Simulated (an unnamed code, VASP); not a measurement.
## W (110) in two plane-wave programs

Aim: how closely do two programs agree when they are given the same cell, functional and k mesh? Of the first pair: The structure shown is the start of the unnamed-code relaxation below; VASP solves that cell, so the two are compared at the walk's first step.

Method: plane waves, with VASP 6.6.1 beside it; PBE, in the unnamed code.

## Step 1: Set-up

The cell holds 4 atoms: 4 W. Its edges and angles: a = 2.737 Å, b = 2.737 Å, c = 24.703 Å, α = 90.0°, β = 90.0°, γ = 70.5°. Vacuum lies along c.

## Step 2: unnamed code: relaxation, PBE

The unnamed code runs on its default PAW (the set named soft_2) files.

The two programs are compared at the cell with which this relaxation starts, whose forces are those of its first step.

input.yaml

```yaml
crystal:
  lattice:
    - [2.2344574285, -1.58, 0.0]
    - [2.2344574285, 1.58, 0.0]
    - [0.0, 0.0, 24.7033722856]
  atoms:
    - { symbol: W, position: [0.0, 0.0, 0.3643227287] }
    - { symbol: W, position: [0.5, 0.5, 0.4547742429] }
    - { symbol: W, position: [0.0, 0.0, 0.5452257571] }
    - { symbol: W, position: [0.5, 0.5, 0.6356772713] }
kpoints:
  mp_grid: { grid: [12, 12, 1] }
hamiltonian:
  xc: pbe
scf:
  occupations: { method: fermi_dirac, width: 0.1 }
  convergence: { dr2_threshold: 1.0e-08 }
efield:
  axis: 3
  dipole_correction: true
  ramp_position: 0.97
  ramp_width: 0.06
relax:
  f_tol: 0.02
  max_steps: 60
  constraints: [{ sites: [0, 1] }]
output:
  write_potential: true
  write_density: true
  volumetric_format: npy
```

The run is started by

```sh
> dft run input.yaml --threads 4 --pin off --max-ram 6144MiB --backend cpu --events-out ev --progress --plain --runs-dir out
```

Numbers of over 12 decimals in the logs are rounded to 6 here.

The log of the run:

```text
Engine: dft, x86_64-unknown-linux-gnu
Pseudopotentials: kind: paw
Pseudopotential: W, paw, valence charge 14, recommended cutoff 420 eV (normal), W.paw
Functional definition: PBE
  parameter kappa = 0.804
  parameter beta = 0.066725
  exchange = pbe_x(kappa = kappa, mu = beta*pi^2/3)
  correlation = pbe_c(beta = beta)
Crystal: 4 atoms, lattice volume = 174.428 Å³
Basis set: ecut = 420 eV, 3461 PW (Γ), exchange–correlation on 40×40×360 points (8 copies of the dense FFT grid, shifted against one another)
Bands: 34, of which v1, the nominal top of the filled ones, is band 28 counted from 1 (27 counted from 0)
Symmetry: 4 space group operations
k-points: 43 of 144
Non-local potential: W, projectors of the file, l = 0: 3, l = 1: 2, l = 2: 2, l = 3: 1
PAW form: soft (Blöchl's): semilocal exchange-correlation on the pseudo side does not see the compensation charge
PAW one-centre angular grid: W, 590 points (default); XC on 64 Gauss nodes
Initial density: superposition of atomic densities (neutral atoms: chi_scale 0, normalization atom), corrected by the library's trained network
Initial wavefunctions: pseudopotential atomic-orbital guess
Functional: x = pbe(κ = 0.804, μ = 0.219515), c = pbe(β = 0.066725)
SCF iter   1: F=—  HF=-41536.547941 eV  |F-HF|=—  |Δ(HF+E_count)|=         —  Δρ=9.69e-3  dr2=1.99e0  ethr=1.77e-3  p=0.000 e·Å  D=2.38e-13 V/Å  ΔV_dip=-0.00 eV  dr2_dipole=2.75e-7  V_vac-E_F(+/−)=5.06/5.06 eV  ⟨swp⟩=7.9  Hψ=15776  notcnv=0  defer=16
efield: sawtooth ramp at fractional position 0.9700 (set: `efield.ramp_position`, or a place that a band, a saddle search or an elastic batch's reference lends), width 0.0600; the density the first Hamiltonian is built on has a dipole p = 0.000 e·Å; the dipole correction subtracts the counter field D = 2.38e-13 V/Å, which shifts the + side's vacuum level by -0.00 eV against the − side's; the planar-averaged density in the ramp window peaks in size at 1.1e-5 e/Å³
automatic band count: the SCF goes on with 40 bands, as 34 were too few: the levels above may hold too much charge
preconditioner: auto → LDOS  [metal: Δε(μ)=0.044 eV  Ē_g=6.098 eV  σ=0.100 eV  W_gap=0.11  n_scr=16 (ndim 8)  ℏωp=13.8 eV  f_vac=0.562  D(μ)=3.18/eV (n_scr^D=14)  β→1.0]
SCF iter   2: F=—  HF=-41536.463458 eV  |F-HF|=—  |Δ(HF+E_count)|=   8.45e-2  Δρ=3.80e-3  dr2=1.53e-1  ethr=1.77e-3  p=-0.000 e·Å  D=-1.41e-5 V/Å  ΔV_dip=0.00 eV  dr2_dipole=9.43e-8  V_vac-E_F(+/−)=4.91/4.91 eV  ⟨swp⟩=2.0  Hψ=2409  notcnv=0  defer=46
SCF iter   3: F=—  HF=-41536.454053 eV  |F-HF|=—  |Δ(HF+E_count)|=   9.40e-3  Δρ=7.33e-4  dr2=4.77e-3  ethr=2.73e-4  p=-0.000 e·Å  D=-5.83e-6 V/Å  ΔV_dip=0.00 eV  dr2_dipole=2.38e-8  V_vac-E_F(+/−)=4.90/4.90 eV  ⟨swp⟩=1.9  Hψ=2195  notcnv=0  defer=48
SCF iter   4: F=—  HF=-41536.453645 eV  |F-HF|=—  |Δ(HF+E_count)|=   4.08e-4  Δρ=2.26e-4  dr2=2.83e-4  ethr=8.51e-6  p=-0.000 e·Å  D=-2.80e-6 V/Å  ΔV_dip=0.00 eV  dr2_dipole=3.78e-9  V_vac-E_F(+/−)=4.90/4.90 eV  ⟨swp⟩=2.2  Hψ=2210  notcnv=0  defer=48
SCF iter   5: F=—  HF=-41536.453617 eV  |F-HF|=—  |Δ(HF+E_count)|=   2.83e-5  Δρ=8.21e-5  dr2=9.88e-6  ethr=5.05e-7  p=-0.000 e·Å  D=-1.58e-6 V/Å  ΔV_dip=0.00 eV  dr2_dipole=4.14e-10  V_vac-E_F(+/−)=4.90/4.90 eV  ⟨swp⟩=2.8  Hψ=2489  notcnv=0  defer=48
SCF iter   6: F=—  HF=-41536.453677 eV  |F-HF|=—  |Δ(HF+E_count)|=   6.00e-5  Δρ=1.85e-5  dr2=1.78e-6  ethr=1.76e-8  p=-0.000 e·Å  D=-3.86e-7 V/Å  ΔV_dip=0.00 eV  dr2_dipole=1.14e-13  V_vac-E_F(+/−)=4.90/4.90 eV  ⟨swp⟩=3.0  Hψ=2816  notcnv=0  defer=46
SCF iter   7: F=—  HF=-41536.453677 eV  |F-HF|=—  |Δ(HF+E_count)|=   1.78e-7  Δρ=5.89e-6  dr2=9.95e-8  ethr=3.18e-9  p=-0.000 e·Å  D=-1.01e-7 V/Å  ΔV_dip=0.00 eV  dr2_dipole=5.37e-13  V_vac-E_F(+/−)=4.90/4.90 eV  ⟨swp⟩=2.1  Hψ=2209  notcnv=0  defer=46
SCF iter   8: F=—  HF=-41536.453677 eV  |F-HF|=—  |Δ(HF+E_count)|=   1.72e-7  Δρ=2.08e-6  dr2=1.13e-8  ethr=1.79e-11  p=-0.000 e·Å  D=-5.36e-8 V/Å  ΔV_dip=0.00 eV  dr2_dipole=2.43e-13  V_vac-E_F(+/−)=4.90/4.90 eV  ⟨swp⟩=12.3  Hψ=12531  notcnv=0
SCF iter   9: F=-41536.453677 eV  HF=-41536.453677 eV  |F-HF|=2.94e-9  |Δ(HF+E_count)|=   2.50e-9  Δρ=6.34e-7  dr2=1.01e-9  ethr=1.79e-11  p=-0.000 e·Å  D=-1.42e-8 V/Å  ΔV_dip=0.00 eV  dr2_dipole=1.95e-17  V_vac-E_F(+/−)=4.90/4.90 eV  ⟨swp⟩=10.8  Hψ=10717  notcnv=0
SCF 1 converged in 9 iterations: F = -41536.453677 eV  dr2 = 1.01e-9
  greatest PAW one-centre occupation: 1.000 electrons in one spin orbital (limit 2), on the W atom at site 0 (counted from 0), in its partial waves of l = 0
relax step   1: F+E_penalty+E_count = -41536.45367728 eV  Δ(F+E_penalty+E_count) = +0.000e0 eV  max|allowed force component| = 6.535e-1 eV/Å  Δτ_max = 0.0000 Å  (9 SCF iters, accepted)
[...]
relax step   3: F+E_penalty+E_count = -41536.46631625 eV  Δ(F+E_penalty+E_count) = -1.264e-2 eV  max|allowed force component| = 9.000e-2 eV/Å  Δτ_max = 0.0345 Å  (9 SCF iters, accepted)
[...]
relax step   4: F+E_penalty+E_count = -41536.46672319 eV  Δ(F+E_penalty+E_count) = -4.069e-4 eV  max|allowed force component| = 1.129e-2 eV/Å  Δτ_max = 0.0139 Å  (7 SCF iters, accepted)
NSCF: frozen V_eff on 43 k-points
the band table was solved once a step of the walk had ended and its energy, with any forces and stress, was formed, with the checks that follow a solve (9077 applications of the Hamiltonian). They found nothing against the state; the energy, forces and stress were not computed again (output.eigenvalues in the input reference)
WARN: The output density's exchange-correlation potential varies sharply where the density is thin. Do not read a vacuum level from v_tot or v_xc, or from such a field of the output density. On a cell that repeats whose density bears no net charge and no dipole along the vacuum's axis use v_es (v_loc + v_h of the components); under efield.dipole_correction with no amplitude use v_es + v_field, which holds any externa [...]
SCF converged after 7 iterations
Free energy (F): -41536.466723 eV
Harris-Foulkes:  -41536.466723 eV  (|F-HF|=5.68e-9)
Internal energy: -41536.366955 eV  (E = F + TS)
E sigma→0 (E₀):  -41536.416839 eV
Entropy (-TS):   -0.099768 eV (-24.942 meV/atom)
Fermi energy:    5.203880 eV
Dipole field:    D = 0.002197 V/Å  (p = 0.002118 e·Å, saw-weighted, corrected)
Work function:   Φ+ = 4.8447 eV   Φ− = 4.8989 eV
Levels:          The Fermi level and band energies are counted from a zero that moves with the ramp; work functions are not
--- Per-component energies (eV) ---
  E_band       = -1291.057246
  E_kinetic    = 1792.505387
  E_local      = -71121.558173  (includes V_loc(G=0)·N_el)
  E_nonlocal   = 4.576205
  E_hartree    = 34741.224917
  E_xc         = -1063.352008
  E_vxc        = -949.335306  (∫ρ·V_xc dr)
  E_paw        = -34249.938995  (= ΣΔE_a)
  E_vpaw       = -499.704009  (= ΣTr[D̂ρ^β])
  E_aug_tail   = -0.000235  (compensation charges beyond the density's cutoff)
  E_efield     = 0.000002  (sawtooth field / dipole correction)
  E_vefield    = -0.001025  (∫n·V_field dr)
  E_ewald      = 28360.175944
  E_smearing   = -0.099768  (= −TS)
  E_closure    = 0.000000  (closes the sum)
  Σ components = -41536.466723   (vs F -41536.466723, Δ=0.00e0)
--- Forces (eV/Å), atoms counted from 1 ---
  atom   1  W      0.00000000     0.00000000     0.36117693
  atom   2  W      0.00000000    -0.00000000    -0.34159744
  atom   3  W      0.00000000    -0.00000000    -0.00830038
  atom   4  W      0.00000000    -0.00000000    -0.01129443
  max |Σ_I F_I| component: 1.53e-5 eV/Å
--- Band table (eV; the first three rows and the last of 43) ---
  k-point 0: bands = [... 24 lower, 3.7540, 3.7892, 3.9762, 4.5401, 4.8127, 5.7605, 6.0199, 6.9297, ... 8 higher]
  k-point 1: bands = [... 24 lower, 3.5720, 3.7614, 4.1231, 4.4811, 4.8136, 5.3411, 6.2452, 6.7515, ... 8 higher]
  k-point 2: bands = [... 24 lower, 3.3977, 3.5331, 3.9616, 4.3822, 4.9156, 5.2947, 6.6226, 6.6532, ... 8 higher]
  k-point 42: bands = [... 24 lower, 3.7933, 5.7375, 5.8442, 6.2645, 6.3571, 6.8712, 7.2505, 8.8378, ... 8 higher]
--- Relaxed structure (4 steps of the walk, 3 accepted, 0 SCFs on fresh bases) ---
  F+E_penalty+E_count = -41536.46672319 eV   max|allowed force component| = 1.129e-2 eV/Å
  atoms:
    - { symbol: W, position: [0.0, 0.0, 0.3643227287] }
    - { symbol: W, position: [0.5, 0.5, 0.4547742429] }
    - { symbol: W, position: [-6.653929971959807e-19, 6.653929971959807e-19, 0.546759] }
    - { symbol: W, position: [0.5, 0.5, 0.635499] }
```

Run time: 6.8 s. Hardware: 4 threads of AMD EPYC 9R45 (Zen 5), shared host; peak memory 0.63 GiB.

## Step 3: VASP: single point, PBE, start cell, pair 1

The same cell, functional, mesh and smearing now go to VASP, with its own data sets.

Lines of VASP's logs that name or quote its potential files are left out.

INCAR

```
SYSTEM = W
PREC = Accurate
ENCUT = 520
EDIFF = 1E-06
NELM = 120
ISMEAR = -1
SIGMA = 0.1
LREAL = .FALSE.
ALGO = Normal
GGA = PE
NBANDS = 18
LASPH = .TRUE.
LORBIT = 11
LWAVE = .FALSE.
LCHARG = .FALSE.
ISIF = 2
LDIPOL = .TRUE.
IDIPOL = 3
DIPOL = 0.5 0.5 0.5
LVHAR = .TRUE.
GGA_COMPAT = .FALSE.
NELMDL = -8
```

POSCAR

```
W
1.0
    2.2344574285     -1.5800000000      0.0000000000
    2.2344574285      1.5800000000      0.0000000000
    0.0000000000      0.0000000000     24.7033722856
W
4
Direct
    0.9999999041      0.0000000000      0.3643227287
    0.4999999041      0.5000000000      0.4547742256
    0.9999999041      0.0000000000      0.5452257628
    0.4999999041      0.5000000000      0.6356772597
```

KPOINTS

```
Automatic mesh
0
Gamma
12 12 1
0 0 0
```

The projector-augmented-wave data sets are W (PBE family, release 64).

The run is started by

```sh
> mpirun -np 1 vasp_std
```

The log of the run:

```text
[banner, memory and clock lines left out]
running    1 mpi-ranks, on    1 nodes
 distrk:  each k-point on    1 cores,    1 groups
 distr:  one band on    1 cores,    1 groups

 POSCAR found type information on POSCAR W
 POSCAR found :  1 types and       4 ions
 LDA part: xc-table for (Slater+PW92), standard interpolation
 POSCAR, INCAR and KPOINTS ok, starting setup
 FFT: planning ... GRIDC
 FFT: planning ... GRID_SOFT
 FFT: planning ... GRID
 WAVECAR not read
 entering main loop
       N       E                     dE             d eps       ncg     rms          rms(c)
DAV:   1     0.116595882611E+03    0.11660E+03   -0.89754E+03  1548   0.104E+03
DAV:   2    -0.401291193634E+02   -0.15673E+03   -0.15084E+03  2328   0.232E+02
DAV:   3    -0.517006607154E+02   -0.11572E+02   -0.11315E+02  1874   0.634E+01
DAV:   4    -0.522807991796E+02   -0.58014E+00   -0.56971E+00  2662   0.121E+01
DAV:   5    -0.522897250094E+02   -0.89258E-02   -0.89068E-02  2200   0.164E+00
DAV:   6    -0.522900433391E+02   -0.31833E-03   -0.31777E-03  2710   0.243E-01
DAV:   7    -0.522900496685E+02   -0.63294E-05   -0.60455E-05  2216   0.304E-02
DAV:   8    -0.522900517235E+02   -0.20550E-05   -0.15281E-05  2216   0.463E-03    0.370E+01
DAV:   9    -0.503711030756E+02    0.19189E+01   -0.89314E+00  2526   0.142E+01    0.190E+01
DAV:  10    -0.566302849089E+02   -0.62592E+01   -0.61147E+01  2830   0.394E+01    0.140E+01
DAV:  11    -0.491846119511E+02    0.74457E+01   -0.84150E+01  2792   0.318E+01    0.217E+00
DAV:  12    -0.492446858518E+02   -0.60074E-01   -0.26928E+00  2126   0.877E+00    0.154E+00
DAV:  13    -0.492382493540E+02    0.64365E-02   -0.15420E-01  2364   0.218E+00    0.991E-01
DAV:  14    -0.492165981932E+02    0.21651E-01   -0.47943E-02  2762   0.119E+00    0.627E-01
[...]
DAV:  21    -0.492118042509E+02   -0.52311E-04   -0.11574E-04  2524   0.641E-02    0.501E-02
DAV:  22    -0.492118209650E+02   -0.16714E-04   -0.15485E-05  2280   0.274E-02    0.304E-02
DAV:  23    -0.492118385127E+02   -0.17548E-04   -0.65050E-05  2694   0.447E-02    0.189E-02
DAV:  24    -0.492118414586E+02   -0.29459E-05   -0.98750E-06  2340   0.213E-02    0.407E-03
DAV:  25    -0.492118435893E+02   -0.21307E-05   -0.84317E-07  1126   0.526E-03    0.369E-03
DAV:  26    -0.492118452899E+02   -0.17006E-05   -0.30356E-07   946   0.301E-03    0.426E-03
DAV:  27    -0.492118466476E+02   -0.13577E-05   -0.67984E-07  1070   0.569E-03    0.146E-03
DAV:  28    -0.492118473917E+02   -0.74409E-06   -0.16294E-07   908   0.257E-03
   1 F= -.49211847E+02 E0= -.49161418E+02  d E =-.100859E+00
```

(Part 1 of 2 ends here.)

[Lines on the potential files, build, host, timing and source positions are cut from VASP's logs without a mark.]

[Logs are printed without paths, hosts, clocks, repeated set-up lines and the standing remarks that a program may print on its own settings, such as how far it seeks lower states.]

[Hosts, paths, dates, database ids (printed as entryN), source tags and the programs' standing remarks are cut or masked in the printed files.]

[VASP runs that did not converge can be left out without a line of their own.]
